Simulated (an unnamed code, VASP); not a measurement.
Two plane-wave programs on Y2Os

Contents of INCAR:

```
SYSTEM = Y2Os
PREC = Accurate
ENCUT = 600
EDIFF = 1E-6
ISMEAR = 0
SIGMA = 0.1
LREAL = .FALSE.
LASPH = .TRUE.
NELM = 100
ALGO = Normal
ISIF = 3
LWAVE = .FALSE.
LCHARG = .FALSE.
GGA = PE
IBRION = 2
NSW = 90
EDIFFG = -0.04
```

The input KPOINTS:

```
Automatic mesh
0
G
  6 6 6
  0 0 0
```

Contents of POSCAR:

```
Y2Os
1.0
    0.0000000000      2.9364682300      2.9364682300
    2.9364682300      0.0000000000      2.9364682300
    2.9364682300      2.9364682300      0.0000000000
Y Os
2 1
Direct
    0.2500000000      0.2500000000      0.2500000000
    0.7500000000      0.7500000000      0.7500000000
    0.0000000000      0.0000000000      0.0000000000
```

Input for the unnamed code:

```yaml
crystal:
  lattice:
    - [0.0, 2.93646823, 2.93646823]
    - [2.93646823, 0.0, 2.93646823]
    - [2.93646823, 2.93646823, 0.0]
  atoms:
    - { symbol: "Y", position: [0.25, 0.25, 0.25] }
    - { symbol: "Y", position: [0.75, 0.75, 0.75] }
    - { symbol: Os, position: [0.0, 0.0, 0.0] }
basis:
  ecutwfc: 420
kpoints:
  mp_grid: { grid: [6, 6, 6] }
hamiltonian:
  xc: pbe
scf:
  occupations: { method: gaussian, width: 0.1 }
  lower_state_search: "off"
output:
  forces: true
  stress: true
  eigenvalues: true
relax:
  adjacent_minimum: "off"
  f_tol: 0.04
  max_steps: 70
  cell: { stress_tol: 0.4 }
```

Change from the starting cell: species swapped into the CeO2 type (Fm-3m, No. 225).

Alike in both runs: task relaxation of cell and atoms; functional PBE; k mesh 6 × 6 × 6; occupations gaussian, width 0.1 eV; no spin polarisation.

|  | VASP | unnamed code |
| --- | --- | --- |
| version | VASP 6.6.1 | unnamed code |
| potentials or method | VASP PAW PBE potentials, release 64 (Y_sv, Os) | scalar-relativistic, plane waves, PAW |
| plane-wave cutoff (eV) | 600 | 420 |
| valence electrons in the cell | 30 | 38 |

|  | VASP | unnamed code | unnamed code less VASP |
| --- | --- | --- | --- |
| gap on the k mesh at the Fermi level, each at its own relaxed structure (eV) | none | none | - |
| relaxed volume (Å³/atom) | 25.90 | 25.90 | +0.002 |
| relaxed cell length with the largest relative difference (Å) | 4.790 | 4.790 | +0.0001 |
| energy change over the relaxation (meV/atom) | -1598 | -1585 | +12.6 |

A gap of «none» marks a metal or a gap that the smearing closes. The two sets of potentials don't hold the same shells in valence.

Caveats: the volume moved by over 15 % (VASP). The runs have no spin-orbit coupling, so splittings on Os are missing.

How long it took:

|  | unnamed code | VASP |
| --- | --- | --- |
| wall time | 12 s | not given |
| run on | 1 thread | 1 core |
| processor | Arm Neoverse V1 | Intel Xeon Platinum 8259CL (Skylake/Cascade Lake) |
| launch command | `dft run input.yaml --threads 1 --pin off --max-ram 2048MiB --backend cpu --events-out ev --progress --plain --runs-dir out` | `mpirun -np 1 vasp_std > vasp.out` |

Each run was timed once on a host shared with other jobs, which can slow it. The unnamed code's time covers its whole relaxation, of 8 steps. The unnamed code was a development build.
